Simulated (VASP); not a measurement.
```
Mg
1.0
    1.60500    -2.77994     0.00000
    1.60500     2.77994     0.00000
    0.00000     0.00000     5.21000
Mg
2
Direct
  0.33333   0.66667   0.25000
  0.66667   0.33333   0.75000
```

Computed with SCAN meta-GGA, VASP's PBE PAW potentials (set 64) (plane waves; VASP). Numerical set-up: 520 eV cut-off, 12×12×7 Γ-centred mesh, first-order Methfessel-Paxton smearing of 0.10 eV, potentials Mg.

Energy and stress use the plane-wave basis of the starting cell.

Problem. The ions, cell shape and volume are relaxed. Predict the relaxed structure.

Solution. 
```
Mg
1.0
    1.59356    -2.76012     0.00000
    1.59356     2.76012     0.00000
    0.00000     0.00000     5.09627
Mg
2
Cartesian
  1.59356   0.92004   1.27407
  1.59356  -0.92004   3.82220
```
Space group P6_3/mmc (194), at a tolerance of 0.03 Å.

Problem. How do energy and volume change from the first to the last step?

Solution. The energy (σ→0) changes by -4.2 meV/atom and the volume by -3.6 %, in 6 ionic steps.

```csv
step,E(σ→0) (eV),max force (eV/Å),pressure (GPa),volume (Å³)
1,-9.9276,0.000,-1.31,46.49
2,-9.9350,0.000,-0.31,45.22
3,-9.9355,0.000,0.08,44.78
4,-9.9358,0.000,0.06,44.81
5,-9.9359,0.000,0.04,44.84
6,-9.9359,0.000,0.04,44.83
```

The compound is Mg in the hcp structure. This run relaxes it. Symmetry was kept, so distortions that lower it aren't found.
